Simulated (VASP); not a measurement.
# Rb3N (Imm2) in VASP: vibrations by perturbation theory with PBEsol

Aim: the vibrations by perturbation theory of Rb3N with PBEsol.

Everything below comes from runs of VASP 6.6.1. Logs are shortened: lines on timing, memory, paths and dates and some standing lists are left out, and cuts for length are marked.

**1. The cell of the first run**

Symmetry: Imm2, No. 44, orthorhombic system. Conventional cell: a = 3.831 Å, b = 12.557 Å, c = 7.641 Å, α = 90.00°, β = 90.00°, γ = 90.00°. N (site symmetry mm2) has 6 Rb at 2.80 to 2.81 Å and 2 N at 3.83 Å within 3.9 Å. Within 3.9 Å of Rb (site symmetry m) lie 2 N at 2.81 Å and 4 Rb at 3.54 to 3.83 Å. Within 3.9 Å of Rb (site symmetry mm2) lie 2 N at 2.80 Å and 4 Rb at 3.56 to 3.83 Å.

**2. Vibrations by perturbation theory, PBEsol**

File INCAR:

```
SYSTEM = Rb3N
PREC = Accurate
ENCUT = 520
EDIFF = 1E-8
ISMEAR = 1
SIGMA = 0.15
LREAL = .False.
LASPH = .True.
NELM = 80
ALGO = Normal
ISIF = 2
LWAVE = .False.
LCHARG = .False.
GGA = PS
NBANDS = 24
IBRION = 8
NSW = 1
KPAR = 4
```

File KPOINTS:

```
Automatic mesh
0
Gamma
  8 8 8
  0 0 0
```

File POSCAR:

```
Rb3N
1.0
    0.0000000000      5.4033206742      5.4033206742
    6.2783805021      1.3473665989      4.0559540754
    6.2783805021      4.0559540754      1.3473665989
N Rb
1 3
Direct
   -0.1495914196      0.0000000000      0.0000000000
    0.1273640303      0.3591188587      0.3591188587
    0.8456017478      0.6408811413      0.6408811413
    0.5828866970      0.5000000000      0.5000000000
```

Potentials or basis: VASP PAW PBE potentials, release 64 (N, Rb_sv).

The run is started by

```console
$ cat potpaw_PBE.64/N/POTCAR potpaw_PBE.64/Rb_sv/POTCAR > POTCAR
$ mpirun -np 4 vasp_std > vasp.out
```

OUTCAR:

```text
SYSTEM = Rb3N
   PREC = Accurate
   ENCUT = 520
   EDIFF = 1E-8
   ISMEAR = 1
   LREAL = .False.
   LASPH = .True.
   NELM = 80
   ISIF = 2
   GGA = PS
   IBRION = 8
   NSW = 1

 ion  position               nearest neighbor table
   1  0.850  0.000  0.000-   4 2.80   4 2.80   2 2.81   2 2.81   3 2.81   3 2.81
   2  0.127  0.359  0.359-   1 2.81   1 2.81   3 3.54   4 3.56   4 4.89   4 4.95   4 4.95   3 5.08
                             3 5.08   3 5.08   3 5.08   3 5.21   3 5.21   4 5.23   4 5.23
   3  0.846  0.641  0.641-   1 2.81   1 2.81   2 3.54   4 3.56   4 4.89   4 4.95   4 4.95   2 5.08
                             2 5.08   2 5.08   2 5.08   2 5.21   2 5.21   4 5.23   4 5.23
   4  0.583  0.500  0.500-   1 2.80   1 2.80   2 3.56   3 3.56   3 4.89   2 4.89   3 4.95   3 4.95
                             2 4.95   2 4.95   2 5.23   2 5.23   3 5.23   3 5.23

  LATTYP: Found a body centered orthorhombic cell.
 ALAT       =     3.8305211441
 B/A-ratio  =     1.9948850540
 C/A-ratio  =     3.2780816322

  Lattice vectors:

 A1 = (  -6.2783805021,   4.0559540753,   1.3473665988)
 A2 = (  -6.2783805021,  -4.0559540754,  -1.3473665989)
 A3 = (   6.2783805021,   1.3473665989,   4.0559540754)

Analysis of symmetry for initial positions (statically):
=====================================================================
 Subroutine PRICEL returns:
 Original cell was already a primitive cell.

 Routine SETGRP: Setting up the symmetry group for a
 body centered orthorhombic supercell.

 Subroutine GETGRP returns: Found  4 space group operations
 (whereof  4 operations were pure point group operations)
 out of a pool of  8 trial point group operations.

The static configuration has the point symmetry C_2v.

Analysis of symmetry for dynamics (positions and initial velocities):
[... 851 lines left out ...]
  FREE ENERGIE OF THE ION-ELECTRON SYSTEM (eV)
  ---------------------------------------------------
  free  energy   TOTEN  =        -9.6411155740 eV

  energy  without entropy=       -9.6546180114  energy(sigma->0) =       -9.64561639

[... ionic steps 2 to 12 ...]

--------------------------------------- Ionic step       13  -------------------------------------------

------------------------ aborting loop because EDIFF is reached ----------------------------------------

--------------------------------------- Ionic step       14  -------------------------------------------

 Free energy of the ion-electron system (eV)
  ---------------------------------------------------
  ---------------------------------------------------
  free energy    TOTEN  =        -0.23966352 eV

  energy without entropy =       -0.23969495

------------------------ aborting loop because EDIFF is reached ----------------------------------------

 INTERNAL STRAIN TENSOR  FOR ION    4  DIRECTION 2   (eV/Angst):
 -----------------------------------------------------------------------------
     0.43325  0.00000  0.00000
     0.00000  3.83979  2.14858
     0.00000  2.07173  1.84690

 INTERNAL STRAIN TENSOR FOR ION    4 for displacements in x,y,z  (eV/Angst):
          X           Y           Z          XY          YZ          ZX
  --------------------------------------------------------------------------------
  x     0.00000     0.00000     0.00000     0.93097     0.00000     0.91486
  y     0.43325     3.83979     1.84690     0.00000     2.07173     0.00000
  z     0.43325     1.84690     3.83979     0.00000     2.14858     0.00000

 SECOND DERIVATIVES (NOT SYMMETRIZED)
 ------------------------------------
               1X          1Y          1Z          2X          2Y          2Z          3X          3Y          3Z          4X          4Y          4Z
  1X    -3.261218   -0.000000   -0.000000    1.457515   -0.449276   -0.449276    1.457515    0.449276    0.449276    0.346188    0.000000    0.000000
  1Y    -0.000000   -3.095076   -0.323256   -0.441455    0.835308   -0.099267    0.441455    0.835308   -0.099267    0.000000    1.424460    0.521789
  1Z    -0.000000   -0.323256   -3.095076   -0.441455   -0.099267    0.835308    0.441455   -0.099267    0.835308    0.000000    0.521789    1.424460
  2X     1.462515   -0.444332   -0.444332   -2.544844    0.716219    0.716219    0.857641   -0.048589   -0.048589    0.224687   -0.223298   -0.223298
  2Y    -0.454763    0.831648   -0.096530    0.717694   -1.069677   -0.286487    0.051959   -0.029684    0.035466   -0.314890    0.267713    0.347551
  2Z    -0.454763   -0.096530    0.831648    0.717694   -0.286487   -1.069677    0.051959    0.035466   -0.029684   -0.314890    0.347551    0.267713
  3X     1.462515    0.444332    0.444332    0.857641    0.048589    0.048589   -2.544844   -0.716219   -0.716219    0.224687    0.223298    0.223298
  3Y     0.454763    0.831648   -0.096530   -0.051959   -0.029684    0.035466   -0.717694   -1.069677   -0.286487    0.314890    0.267713    0.347551
  3Z     0.454763   -0.096530    0.831648   -0.051959    0.035466   -0.029684   -0.717694   -0.286487   -1.069677    0.314890    0.347551    0.267713
  4X     0.338434    0.000000    0.000000    0.230452   -0.316270   -0.316270    0.230452    0.316270    0.316270   -0.799339   -0.000000   -0.000000
  4Y     0.000000    1.429602    0.518618   -0.225005    0.265347    0.349555    0.225005    0.265347    0.349555   -0.000000   -1.960295   -1.217727
  4Z     0.000000    0.518618    1.429602   -0.225005    0.349555    0.265347    0.225005    0.349555    0.265347   -0.000000   -1.217727   -1.960295

 Eigenvectors and eigenvalues of the dynamical matrix
 ----------------------------------------------------

   1 f  =    8.033993 THz    50.479064 2PiTHz  267.985147 cm-1    33.225909 meV
             X         Y         Z           dx          dy          dz
      0.000000  4.595030  4.595030     0.000000    0.679064    0.679064
      4.509370  2.628623  2.628623     0.077599   -0.055865   -0.055865
      8.047391  8.031944  8.031944    -0.077599   -0.055865   -0.055865
      6.278381  5.851184  5.851184    -0.000000   -0.163120   -0.163120
[... 71 lines left out ...]
  12 f/i=    0.002221 THz     0.013953 2PiTHz    0.074075 cm-1     0.009184 meV
             X         Y         Z           dx          dy          dz
      0.000000  4.595030  4.595030     0.227716   -0.000000    0.000000
      4.509370  2.628623  2.628623     0.562885    0.000425    0.000425
      8.047391  8.031944  8.031944     0.562885   -0.000425   -0.000425
      6.278381  5.851184  5.851184     0.560771   -0.000000    0.000000

--------------------------------------------------------------------------------------------------------

 ELASTIC MODULI CONTR FROM IONIC RELAXATION (kBar)
 Direction    XX          YY          ZZ          XY          YZ          ZX
 --------------------------------------------------------------------------------
 XX        -141.0947    -25.5541    -25.5541     -0.0000     -7.6279     -0.0000
 YY         -25.5541    -87.2299    -11.0450     -0.0000    -33.2450     -0.0000
 ZZ         -25.5541    -11.0450    -87.2299     -0.0000    -36.4328     -0.0000
 XY          -0.0000     -0.0000     -0.0000    -41.4467     -0.0000    -14.3513
 YZ          -7.6279    -33.2450    -36.4328     -0.0000    -25.6374     -0.0000
 ZX          -0.0000     -0.0000     -0.0000    -14.3513     -0.0000    -38.5989
 --------------------------------------------------------------------------------
```

OSZICAR:

```text
N       E                     dE             d eps       ncg     rms          rms(c)
DAV:   1     0.209032308348E+03    0.20903E+03   -0.13372E+04  4560   0.110E+03
DAV:   2     0.628181753571E+00   -0.20840E+03   -0.19657E+03  6368   0.237E+02
DAV:   3    -0.185372562421E+02   -0.19165E+02   -0.19072E+02  6664   0.701E+01
DAV:   4    -0.191086211453E+02   -0.57136E+00   -0.57009E+00  6656   0.112E+01
[... 137 lines left out ...]
RMM:  11    -0.239663483003E+00   -0.11776E-06   -0.67059E-07 19384   0.172E-04    0.319E-05
RMM:  12    -0.239663473055E+00    0.99481E-08   -0.43075E-07 19150   0.839E-05    0.132E-05
RMM:  13    -0.239663509336E+00   -0.36281E-07   -0.14974E-07 19602   0.430E-05    0.363E-06
RMM:  14    -0.239663515617E+00   -0.62805E-08   -0.75098E-08 20136   0.224E-05    0.206E-06
 Linear response finished
```

It took 69 min on 4 MPI ranks of Intel Xeon Platinum 8488C (Sapphire Rapids), shared host; peak memory 2.3 GiB.

Results:

```yaml
Highest_phonon_frequency_at_Γ: 268 cm⁻¹
```

Phonon frequencies in cm⁻¹ (negative: imaginary):
| q point | frequencies |
| --- | --- |
| (0.000, 0.000, 0.000) | 0 0 0 28 46 48 78 79 117 238 262 268 |
